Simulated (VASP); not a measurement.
## SrBRh: a set of VASP runs

How do the results for SrBRh move with the method? The steps: relaxation of the start cell, second relaxation, reference run, self-consistent run (revPBE + U, cell compressed) and relaxing cell and atoms (PBE + D3, through ASE), changed input. The cell is generated by rule, not measured, and may not be a known phase.

Program: VASP 6.6.1. Level of theory: PBE; plane waves and PAW (Sr_sv, B, Rh_pv), in the first sound run; inputs show where later runs differ. Results are calculated unless marked as measured.

## (1) The structure

Before any relaxation, the start is as follows. The structure is hexagonal, space group P-6m2 (No. 187). The conventional cell has a = 3.068 Å, b = 3.068 Å, c = 6.608 Å, α = 90.00°, β = 90.00°, γ = 120.00°. Nearest to Sr lie 6 Sr at 3.07 Å and 2 B at 3.30 Å. Nearest to B lie 3 Rh at 1.77 Å and 6 B at 3.07 Å and 2 Sr at 3.30 Å. Rh has 3 B at 1.77 Å nearest. Farther neighbours are not listed.

As a file:

```
Sr B Rh
1.0
     3.06794    0.00000    0.00000
    -1.53397    2.65692    0.00000
     0.00000    0.00000    6.60793
Sr B Rh
1 1 1
Direct
  0.00000 0.00000 0.50000
  0.00000 0.00000 0.00000
  0.66667 0.33333 0.00000
```

## (2) Relaxation of the start cell

Properties are meant for the cell that this level of theory prefers, so cell and atoms are relaxed first (ISIF = 3) until forces and stress are small; EDIFFG sets the threshold. PBE, the usual starting point, adds the gradient of the density.

The input, INCAR:

```
SYSTEM = SrBRh
PREC = Accurate
ENCUT = 420
EDIFF = 1E-06
NELM = 100
ISMEAR = -1
SIGMA = 0.05
LREAL = .FALSE.
ALGO = Normal
GGA = PE
LORBIT = 11
LWAVE = .FALSE.
LCHARG = .FALSE.
IBRION = 2
NSW = 60
ISIF = 3
EDIFFG = -0.01
```

The input, POSCAR:

```
SrBRh
1.0
    3.0679433700      0.0000000000      0.0000000000
   -1.5339716900      2.6569169000      0.0000000000
    0.0000000000      0.0000000000      6.6079268000
Sr B Rh
1 1 1
Direct
    0.0000000000      0.0000000000      0.5000000000
    0.0000000000      0.0000000000      0.0000000000
    0.6666666700      0.3333333300      0.0000000000
```

The input, KPOINTS:

```
Automatic mesh
0
Gamma
10 10 4
0 0 0
```

The projector-augmented-wave data sets are Sr_sv, B and Rh_pv (PBE family, release 64).

Command:

```console
> mpirun -np 1 vasp_std
```

Log:

```text
[banner, memory and clock lines left out]
running    1 mpi-ranks, on    1 nodes
 distrk:  each k-point on    1 cores,    1 groups
 distr:  one band on    1 cores,    1 groups

 POSCAR found type information on POSCAR SrB Rh
 POSCAR found :  3 types and       3 ions
 LDA part: xc-table for (Slater+PW92), standard interpolation
 POSCAR, INCAR and KPOINTS ok, starting setup
 FFT: planning ... GRIDC
 FFT: planning ... GRID_SOFT
 FFT: planning ... GRID
 WAVECAR not read
 entering main loop
       N       E                     dE             d eps       ncg     rms          rms(c)
DAV:   1     0.197577572420E+03    0.19758E+03   -0.15136E+04  1536   0.133E+03
DAV:   2    -0.536862537044E+01   -0.20295E+03   -0.19926E+03  1700   0.368E+02
DAV:   3    -0.142538871132E+02   -0.88853E+01   -0.86911E+01  2674   0.669E+01
DAV:   4    -0.144404448265E+02   -0.18656E+00   -0.18554E+00  1868   0.667E+00
DAV:   5    -0.144461485295E+02   -0.57037E-02   -0.56985E-02  2242   0.853E-01    0.250E+01
DAV:   6    -0.127595118620E+02    0.16866E+01   -0.13636E+01  1610   0.250E+01    0.854E+00
DAV:   7    -0.126130377883E+02    0.14647E+00   -0.34427E+00  1860   0.131E+01    0.833E+00
DAV:   8    -0.125073809911E+02    0.10566E+00   -0.77546E-01  1866   0.392E+00    0.288E+00
DAV:   9    -0.125032919602E+02    0.40890E-02   -0.36113E-02  1980   0.111E+00    0.377E-01
DAV:  10    -0.125026394559E+02    0.65250E-03   -0.47805E-03  1966   0.535E-01    0.101E-01
DAV:  11    -0.125026283484E+02    0.11108E-04   -0.13956E-04  1956   0.746E-02    0.582E-02
DAV:  12    -0.125026393655E+02   -0.11017E-04   -0.12641E-04  1836   0.717E-02    0.251E-02
DAV:  13    -0.125026354249E+02    0.39406E-05   -0.23165E-05  1644   0.300E-02    0.590E-03
DAV:  14    -0.125026352671E+02    0.15783E-06   -0.63270E-07  1034   0.536E-03
   1 F= -.12502635E+02 E0= -.12495157E+02  d E =-.125026E+02
 curvature:   0.00 expect dE= 0.000E+00 dE for cont linesearch  0.000E+00
 trial: gam= 0.00000 g(F)=  0.142E-42 g(S)=  0.125E+02 ort = 0.000E+00 (trialstep = 0.100E+01)
 search vector abs. value=  0.125E+02
 bond charge predicted
       N       E                     dE             d eps       ncg     rms          rms(c)
DAV:   1    -0.129159092399E+03   -0.11666E+03   -0.28913E+03  1514   0.560E+02    0.219E+02
DAV:   2    -0.263794600621E+02    0.10278E+03   -0.39691E+02  1924   0.159E+02    0.816E+01
DAV:   3    -0.174822442690E+02    0.88972E+01   -0.21462E+01  2284   0.278E+01    0.621E+01
DAV:   4    -0.144571046501E+02    0.30251E+01   -0.75878E+00  2402   0.118E+01    0.450E+01
DAV:   5    -0.150802442955E+02   -0.62314E+00   -0.12754E+01  2348   0.179E+01    0.244E+01
DAV:   6    -0.144399155576E+02    0.64033E+00   -0.18629E+01  1790   0.210E+01    0.179E+01
DAV:   7    -0.139761051321E+02    0.46381E+00   -0.29649E+00  2304   0.103E+01    0.228E+00
DAV:   8    -0.139589102827E+02    0.17195E-01   -0.12948E-01  1986   0.180E+00    0.183E+00
DAV:   9    -0.139569553901E+02    0.19549E-02   -0.15998E-02  2164   0.541E-01    0.416E-01
DAV:  10    -0.139564773983E+02    0.47799E-03   -0.39970E-03  1796   0.319E-01    0.149E-01
DAV:  11    -0.139564879699E+02   -0.10572E-04   -0.13446E-04  1806   0.718E-02    0.964E-02
DAV:  12    -0.139564731876E+02    0.14782E-04   -0.36866E-05  1794   0.512E-02    0.222E-02
DAV:  13    -0.139564699877E+02    0.31999E-05   -0.51907E-06  1766   0.158E-02    0.745E-03
DAV:  14    -0.139564698763E+02    0.11143E-06   -0.23866E-06  1306   0.712E-03
   2 F= -.13956470E+02 E0= -.13946695E+02  d E =-.145383E+01
[... from here on, the cycles between the ionic steps are left out ...]
   3 F= -.15072049E+02 E0= -.15066463E+02  d E =-.256941E+01
   4 F= -.15073497E+02 E0= -.15067915E+02  d E =-.257086E+01
   5 F= -.15073180E+02 E0= -.15067584E+02  d E =-.257055E+01
   6 F= -.15427347E+02 E0= -.15422263E+02  d E =-.354166E+00
   7 F= -.15511540E+02 E0= -.15505790E+02  d E =-.438360E+00
   8 F= -.15514364E+02 E0= -.15508306E+02  d E =-.441184E+00
   9 F= -.15514390E+02 E0= -.15508393E+02  d E =-.441210E+00
  10 F= -.15514544E+02 E0= -.15508617E+02  d E =-.153614E-03
  11 F= -.15514626E+02 E0= -.15508672E+02  d E =-.235277E-03
 curvature:  -0.34 expect dE=-0.286E-04 dE for cont linesearch -0.170E-07
 trial: gam=-0.03953 g(F)=  0.245E-43 g(S)=  0.837E-04 ort =-0.628E-05 (trialstep = 0.937E+00)
 search vector abs. value=  0.855E-04
 bond charge predicted
       N       E                     dE             d eps       ncg     rms          rms(c)
DAV:   1    -0.155156441157E+02   -0.10178E-02   -0.20467E-02  1524   0.127E+00    0.256E-01
DAV:   2    -0.155154143413E+02    0.22977E-03   -0.14794E-02  1636   0.802E-01    0.223E-01
DAV:   3    -0.155147107992E+02    0.70354E-03   -0.41801E-03  1638   0.390E-01    0.460E-02
DAV:   4    -0.155146663882E+02    0.44411E-04   -0.27532E-04  1770   0.987E-02    0.449E-02
DAV:   5    -0.155146671780E+02   -0.78975E-06   -0.17137E-05  2110   0.210E-02    0.318E-02
DAV:   6    -0.155146691140E+02   -0.19360E-05   -0.56039E-06  1372   0.135E-02    0.125E-02
DAV:   7    -0.155146707127E+02   -0.15987E-05   -0.10229E-06   828   0.728E-03    0.238E-03
DAV:   8    -0.155146704164E+02    0.29632E-06   -0.23953E-07   766   0.321E-03
  12 F= -.15514670E+02 E0= -.15508690E+02  d E =-.448805E-04
 trial-energy change:   -0.000045  1 .order   -0.000044   -0.000079   -0.000009
 step:   1.0561(harm=  1.0561)  dis= 0.00000  next Energy=   -15.514670 (dE=-0.443E-04)
 reached required accuracy - stopping structural energy minimisation
```

Run time: 3.7 min. Hardware: 1 MPI rank of Intel Xeon Platinum 8375C at 2.90GHz (Ice Lake), shared host; peak memory 0.2 GiB.

The logs omit lines about the potential files and the build; timing stands in the text.

Parts of OUTCAR (step 2):

```text
ion  position               nearest neighbor table
   1  0.000  0.000  0.500-   2 3.30   2 3.30   3 3.75   3 3.75   3 3.75   3 3.75   3 3.75   3 3.75

  LATTYP: Found a hexagonal cell.
 ALAT       =     3.0679433700
 C/A-ratio  =     2.1538620512

 Subroutine GETGRP returns: Found 12 space group operations
 (whereof 12 operations were pure point group operations)

The static configuration has the point symmetry D_3h.

 Found     42 irreducible k-points:

   k-points           NKPTS =     42   k-points in BZ     NKDIM =     42   number of bands    NBANDS=     18

   dimension x,y,z NGX =    24 NGY =   24 NGZ =   48
   dimension x,y,z NGXF=    48 NGYF=   48 NGZF=   96

   ENCUT  =  420.0 eV  30.87 Ry    5.56 a.u.   5.13  5.13 11.04*2*pi/ulx,y,z

   NELECT =      28.0000    total number of electrons

 k-points in reciprocal lattice and weights: Automatic mesh
   0.00000000  0.00000000  0.00000000       0.003
   0.10000000 -0.00000000  0.00000000       0.015
   0.20000000 -0.00000000  0.00000000       0.015
   0.30000000  0.00000000  0.00000000       0.015
   0.40000000  0.00000000  0.00000000       0.015
   0.50000000 -0.00000000  0.00000000       0.007
   0.10000000  0.10000000  0.00000000       0.015
   0.20000000  0.10000000  0.00000000       0.030
   0.30000000  0.10000000  0.00000000       0.030
[...]
0.40000000  0.20000000  0.50000000       0.015
   0.30000000  0.30000000  0.50000000       0.015

 average (electrostatic) potential at core
       1 -36.6321       2 -27.8690       3 -77.5861

 E-fermi :   5.0610

 k-point     1 :       0.0000    0.0000    0.0000
  band No.  band energies     occupation
    ...
     11       1.5592      2.00000
     12       3.1201      2.00000
     13       3.1201      2.00000
     14       3.7117      2.00000
     15       4.8852      1.94228
     16       8.1622      0.00000
     17       8.1622      0.00000
     18      11.6722      0.00000

 k-point     2 :       0.1000   -0.0000    0.0000
  band No.  band energies     occupation
    ...
     11       1.7021      2.00000
     12       2.6886      2.00000
     13       3.0910      2.00000
     14       4.1931      2.00000
     15       5.0458      1.15094
     16       7.7872      0.00000
     17       8.3884      0.00000
     18       9.7259      0.00000

 k-point     3 :       0.2000   -0.0000    0.0000
  band No.  band energies     occupation
    ...
     10       0.7960      2.00000
     11       2.0341      2.00000
     12       2.1598      2.00000
     13       3.0160      2.00000
     14       4.8168      1.98498
     15       5.4611      0.00067
     16       7.0315      0.00000
     17       8.7941      0.00000
     18       8.9235      0.00000

  Total        0.0017936      0.0017936     -0.0079781     -0.0000000      0.0000000      0.0000000
  in kB        0.0473917      0.0473917     -0.2108040     -0.0000000      0.0000000      0.0000000
  external PRESSURE =      -0.0386735 kB  Pullay stress =       0.0000000 kB

  energy-cutoff  :      420.00
  volume of cell :       60.64
      direct lattice vectors                 reciprocal lattice vectors
     3.551543455 -0.000000001  0.000000000     0.281567722  0.162563200 -0.000000000
    -1.775771734  3.075726861 -0.000000000     0.000000000  0.325126399  0.000000000
     0.000000000 -0.000000000  5.550946486    -0.000000000  0.000000000  0.180149458

 POSITION                                       TOTAL-FORCE (eV/Angst)
 -----------------------------------------------------------------------------------
      0.00000     -0.00000      2.77547        -0.000000     -0.000000      0.000000
      0.00000      0.00000      0.00000        -0.000000      0.000000      0.000000
      1.77577      1.02524      0.00000         0.000000     -0.000000      0.000000
 -----------------------------------------------------------------------------------
    total drift:                               -0.000025      0.000015      0.000000

  FREE ENERGIE OF THE ION-ELECTRON SYSTEM (eV)
  ---------------------------------------------------
  free  energy   TOTEN  =       -15.5146704164 eV

  energy  without entropy=      -15.5027102942  energy(sigma->0) =      -15.50869036

 reached required accuracy - stopping structural energy minimisation

 total charge
# of ion       s       p       d       tot
------------------------------------------
    1        2.056   5.742   0.266   8.064
    2        0.765   1.011   0.000   1.777
    3        0.470   6.227   7.235  13.932
--------------------------------------------------
tot          3.292  12.980   7.501  23.772

[... 3 further parts left out ...]
```

The k-mesh is coarse for a metal. After so large a change of volume the plane waves of the start cell no longer fit, so the final stress carries a basis-set error. The run keeps the 12 symmetry operations of its start, so it cannot find a distortion of lower symmetry.

The steps of the relaxation:

```tsv
step	energy less that of the first step (eV)	largest force (eV/Å)	pressure (GPa)	volume (Å³)
1	0.0000	0.0000	34.38	53.86
2	-1.4538	0.0000	-14.35	86.48
3	-2.5694	0.0000	-5.72	70.19
4	-2.5709	0.0000	-5.28	69.79
5	-2.5705	0.0000	-4.91	69.46
6	-2.9247	0.0000	-3.03	64.20
7	-3.0089	0.0000	-0.85	61.39
8	-3.0117	0.0000	-0.17	60.70
9	-3.0118	0.0000	-0.35	60.88
10	-3.0119	0.0000	0.08	60.59
11	-3.0120	0.0000	-0.07	60.70
12	-3.0120	0.0000	0.00	60.64
```

```tsv
cell as run	before	after	change
a (Å)	3.068	3.552	+15.8 %
b (Å)	3.068	3.552	+15.8 %
c (Å)	6.608	5.551	-16.0 %
volume (Å³/atom)	17.95	20.21	+12.6 %
```

Final coordinates:

```xyz
3
Lattice="3.5515 0.0000 0.0000 -1.7758 3.0757 0.0000 0.0000 0.0000 5.5509" Properties=species:S:1:pos:R:3 pbc="T T T"
Sr    0.0000    0.0000    2.7755
B     0.0000    0.0000    0.0000
Rh    1.7758    1.0252    0.0000
```

Numbers from this step:

- electrons: 28
- bands: 18
- irreducible k-points: 42
- symmetry operations: 12
- free energy (TOTEN): -15.51 eV
- energy at zero smearing: -15.51 eV
- Fermi energy: 5.061 eV
- pressure: -0.003867 GPa
- metallic: yes
- SCF cycles over all ionic steps: 120

It ends with forces that vanish by symmetry and a pressure of 0.00 GPa.

(Continued in part 2 of 4.)

[Lines on the potential files, build, host, timing and source positions are cut from VASP's logs without a mark.]

[Logs are printed without paths, hosts, clocks, repeated set-up lines and the standing remarks that a program may print on its own settings, such as how far it seeks lower states.]

[Hosts, paths, dates, database ids (printed as entryN), source tags and the programs' standing remarks are cut or masked in the printed files.]

[A measured line is paired with the nearest computed mode of its activity, which favours agreement.]

[In band tables of VASP the shares of atoms and orbitals are scaled to a sum of 1 inside the atoms' spheres.]
